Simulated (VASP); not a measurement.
# CeSnO3 (P4bm) in VASP: single point with PBEsol

Aim: the single point of CeSnO3 with PBEsol.

Program: VASP 6.6.1. These are calculated values, not measurements. Logs are shortened: lines on timing, memory, paths and dates and some standing lists are left out, and cuts for length are marked.

### 1 The cell of the first run

The structure is tetragonal, space group P4bm (No. 100). Conventional cell: a = 6.002 Å, b = 6.002 Å, c = 4.362 Å, α = 90.00°, β = 90.00°, γ = 90.00°. Sn (site symmetry 2mm) has 2 O at 1.96 Å within 2.6 Å. Ce (site symmetry 4) has 6 O at 2.12 to 2.31 Å within 2.8 Å. Within 2.6 Å of O (site symmetry m) lie 1 Sn at 1.96 Å and 2 Ce at 2.31 Å. Within 2.8 Å of O (site symmetry 4) lie 2 Ce at 2.12 to 2.24 Å and 4 O at 2.80 Å.

### 2 Single point, PBEsol (atoms displaced along a vibrational mode)

Contents of INCAR:

```
SYSTEM = CeSnO3
PREC     = Accurate       ! precision mode
ENCUT    = 520            ! plane-wave cutoff, eV
EDIFF    = 1E-6           ! SCF threshold, eV
ISMEAR   = 0              ! smearing method
SIGMA    = 0.02           ! smearing width, eV
LREAL    = .False.        ! projectors in reciprocal space
LASPH    = .True.         ! aspherical terms in the spheres
NELM     = 100            ! most SCF steps
ALGO     = Normal         ! electronic algorithm
ISIF     = 2              ! what is computed and relaxed
LWAVE    = .False.        ! write WAVECAR
LCHARG   = .False.        ! write CHGCAR
GGA      = PS             ! functional
NBANDS   = 55             ! bands
```

Contents of KPOINTS:

```
regular mesh
0
Gamma
  6 6 6
  0 0 0
```

Contents of POSCAR:

```
CeSnO3
1.0
    6.0017636448      0.0000000000      0.0000000000
    0.0000000000      6.0017636448      0.0000000000
    0.0000000000      0.0000000000      4.3621789660
Sn Ce O
2 2 6
Direct
    0.5000000000      0.0000000000     -0.0496851623
    0.0000000000      0.5000000000     -0.0496851623
    0.0000000000      0.0000000000      0.5082140840
    0.5000000000      0.5000000000      0.5082140840
    0.3348334944      0.8348334944      0.6375459386
    0.6651665056      0.1651665056      0.6375459386
    0.1651665056      0.3348334944      0.6375459386
    0.8348334944      0.6651665056      0.6375459386
    0.0000000000      0.0000000000      0.0216267313
    0.5000000000      0.5000000000      0.0216267313
```

Potentials or basis: VASP PAW PBE potentials, release 64 (Sn_d, Ce, O).

Command:

```sh
> cat potpaw_PBE.64/Sn_d/POTCAR potpaw_PBE.64/Ce/POTCAR potpaw_PBE.64/O/POTCAR > POTCAR
> mpirun -np 1 vasp_std > vasp.out
```

OUTCAR:

```text
SYSTEM = CeSnO3
   PREC = Accurate
   ENCUT = 520
   EDIFF = 1E-6
   ISMEAR = 0
   LREAL = .False.
   LASPH = .True.
   NELM = 100
   ISIF = 2
   GGA = PS

 ion  position               nearest neighbor table
   1  0.500  0.000  0.950-   5 1.96   6 1.96
   2  0.000  0.500  0.950-   7 1.96   8 1.96
   3  0.000  0.000  0.508-   9 2.12   9 2.24   6 2.31   7 2.31   8 2.31   5 2.31
   4  0.500  0.500  0.508-  10 2.12  10 2.24   6 2.31   7 2.31   8 2.31   5 2.31
   5  0.335  0.835  0.638-   1 1.96   3 2.31   4 2.31
   6  0.665  0.165  0.638-   1 1.96   3 2.31   4 2.31
   7  0.165  0.335  0.638-   2 1.96   3 2.31   4 2.31
   8  0.835  0.665  0.638-   2 1.96   3 2.31   4 2.31
   9  0.000  0.000  0.022-   3 2.12   3 2.24
  10  0.500  0.500  0.022-   4 2.12   4 2.24

  LATTYP: Found a simple tetragonal cell.
 ALAT       =     6.0017636448
 C/A-ratio  =     0.7268161867

  Lattice vectors:

 A1 = (   6.0017636448,   0.0000000000,   0.0000000000)
 A2 = (   0.0000000000,   6.0017636448,   0.0000000000)
 A3 = (   0.0000000000,   0.0000000000,   4.3621789660)

Analysis of symmetry for initial positions (statically):
=====================================================================
 Subroutine PRICEL returns:
 Original cell was already a primitive cell.

 Routine SETGRP: Setting up the symmetry group for a
 simple tetragonal supercell.

 Subroutine GETGRP returns: Found  8 space group operations
 (whereof  4 operations were pure point group operations)
 out of a pool of 16 trial point group operations.

The static configuration has the point symmetry     .
 The point group associated with its full space group is C_4v.

Analysis of symmetry for dynamics (positions and initial velocities):
=====================================================================
 Subroutine PRICEL returns:
 Original cell was already a primitive cell.

 Routine SETGRP: Setting up the symmetry group for a
 simple tetragonal supercell.

 Subroutine GETGRP returns: Found  8 space group operations
 (whereof  4 operations were pure point group operations)
 out of a pool of 16 trial point group operations.

The dynamic configuration has the point symmetry C_4v.
 The point group associated with its full space group is C_4v.

 Subroutine INISYM returns: Found  8 space group operations
 (whereof  4 operations are pure point group operations),
 and found     1 'primitive' translations

[... 106 lines left out ...]
   LSORBIT =      F    spin-orbit coupling
   LASPH  =      T    aspherical Exc in radial PAW
   ENCUT  =  520.0 eV  38.22 Ry    6.18 a.u.  11.16 11.16  8.11*2*pi/ulx,y,z
   NELM   =    100;   NELMIN=  2; NELMDL= -5     # of ELM steps
   EDIFF  = 0.1E-05   stopping-criterion for ELM
   LREAL  =      F    real-space projection
[... 7 lines left out ...]
   TEBEG  =    0.0;   TEEND  =   0.0 temperature during run
   PSTRESS=    0.0 pullay stress
   NELECT =      88.0000    total number of electrons
   NUPDOWN=      -1.0000    fix difference up-down
   EMIN   =  10.00;   EMAX   =-10.00  energy-range for DOS
   EFERMI =   0.00;   METHOD = LEGACY
   ISMEAR =     0;   SIGMA  =   0.02  broadening in eV -4-tet -1-fermi 0-gaus
   EFERMI_NEDOS =   21; number of points for ismear=-14 and -15
   IALGO  =     38    algorithm
   IMIX   =      4    mixing-type and parameters
     AMIX     =   0.40;   BMIX     =  1.00
     AMIX_MAG =   1.60;   BMIX_MAG =  1.00
  volume/ion in A,a.u.               =      15.71       106.04
  Fermi-wavevector in a.u.,A,eV,Ry     =   1.349425  2.550043 24.775486  1.820947
  Thomas-Fermi vector in A             =   2.477013
   LORBIT       =      0    0 simple, 1 ext, 2 COOP (PROOUT), +10 PAW based schemes
   GGA     = PS    functional components
   LHFCALC =     F    Hartree Fock is set to
   AEXX    =    0.0000 exact exchange contribution
   IVDW    =     0    specifies the selected vdW correction
   LEPSILON=     F    determine dielectric tensor
   LRPA    =     F    only Hartree local field effects (RPA)
 non-spin polarized calculation
 Gauss-broadening in eV      SIGMA  =   0.02
  energy-cutoff  :      520.00
  volume of cell :      157.13
 maximum number of plane-waves:      4260
 NGX is ok and might be reduce to    48
   NGX = 23   NGY = 23   NGZ = 17

 number of electron      87.9999999 magnetization

 Free energy of the ion-electron system (eV)
  ---------------------------------------------------
  ext. energy  EPLUGINS =         0.00000000
  ---------------------------------------------------
  free energy    TOTEN  =       -75.84349620 eV

  energy without entropy =      -75.84349620  energy(sigma->0) =      -75.84349620

 E-fermi :   5.8463     XC(G=0): -10.7942

 val. band max:        5.7350126753   @ k =   0.0000   0.0000   0.5000
 cond. band min:       6.4862155720   @ k =   0.5000   0.5000   0.5000
 fundamental gap:      0.7512028967
 Fermi energy:         5.8462908101

 k-point     1 :       0.0000    0.0000    0.0000
  band No.  band energies     occupation
      1     -27.9153      2.00000
      2     -27.8616      2.00000
      3     -15.2806      2.00000
      4     -15.2806      2.00000
      5     -15.0294      2.00000
      6     -14.9798      2.00000
[... 1381 lines left out ...]
     54       6.9256      0.00000
     55       6.9969      0.00000

 [... further k-points ...]
[... 5 lines left out ...]
  --------------------------------------------------------------------------------------
  -------------------------------------------------------------------------------------
  Total        3.0363009      3.0363009      9.8663354      0.0000000     -0.0000000      0.0000000
  in kB       30.9595137     30.9595137    100.6016722      0.0000000     -0.0000000      0.0000000
  external PRESSURE =      54.1735666 kB  Pullay stress =       0.0000000 kB

 VOLUME and BASIS-vectors are now :
 -----------------------------------------------------------------------------
  energy-cutoff  :      520.00
  volume of cell :      157.13
      direct lattice vectors                 reciprocal lattice vectors
     6.001763645  0.000000000  0.000000000     0.166617691  0.000000000  0.000000000
     0.000000000  6.001763645  0.000000000     0.000000000  0.166617691  0.000000000
     0.000000000  0.000000000  4.362178966     0.000000000  0.000000000  0.229243231

 POSITION                                       TOTAL-FORCE (eV/Angst)
 -----------------------------------------------------------------------------------
      3.00088      0.00000      4.14544         0.000000     -0.000000      2.448617
      0.00000      3.00088      4.14544         0.000000     -0.000000      2.448617
      0.00000      0.00000      2.21692         0.000000      0.000000      0.352076
      3.00088      3.00088      2.21692         0.000000     -0.000000      0.352076
      2.00959      5.01047      2.78109        -1.164212     -1.164212     -1.708470
      3.99217      0.99129      2.78109         1.164212      1.164212     -1.708470
      0.99129      2.00959      2.78109         1.164212     -1.164212     -1.708470
      5.01047      3.99217      2.78109        -1.164212      1.164212     -1.708470
      0.00000      0.00000      0.09434         0.000000     -0.000000      0.616246
      3.00088      3.00088      0.09434         0.000000      0.000000      0.616246
 -----------------------------------------------------------------------------------
    total drift:                               -0.000000      0.000000     -0.001260

  FREE ENERGIE OF THE ION-ELECTRON SYSTEM (eV)
  ---------------------------------------------------
  free  energy   TOTEN  =       -75.8434961968 eV

  energy  without entropy=      -75.8434961968  energy(sigma->0) =      -75.84349620
```

Wall time 21 min (1 thread of Intel Xeon Platinum 8259CL at 2.50GHz (Skylake/Cascade Lake), shared host); peak memory 0.46 GiB.

Results:

```yaml
Free_energy: -75.8435 eV
Pressure: 5.4 GPa
Largest_force: 2.449 eV/Å
Band_gap_on_the_k_mesh: 0.75 eV (least direct gap 0.83 eV)
```

Forces on the atoms (eV/Å):
```
Sn   0.000  0.000  2.449
Sn   0.000  0.000  2.449
Ce   0.000  0.000  0.352
Ce   0.000  0.000  0.352
O   -1.164 -1.164 -1.708
O    1.164  1.164 -1.708
O    1.164 -1.164 -1.708
O   -1.164  1.164 -1.708
O    0.000  0.000  0.616
O    0.000  0.000  0.616
```

Stress tensor (GPa, compression positive):
```
 3.10  0.00  0.00
 0.00  3.10  0.00
 0.00  0.00 10.06
```

Caveat: the cell differs from its parent crystal (atoms displaced along a vibrational mode); the stress differs along the axes, from 3 to 10 GPa; the PAW data sets were made with another functional, which shifts forces and pressure a little; spin-orbit coupling is left out, which moves the levels of the heavy elements; semilocal functionals describe open f shells poorly, which spoils levels, moments and volumes. Spin polarisation is off, so any magnetic state and its effect on volume and gap are missing.
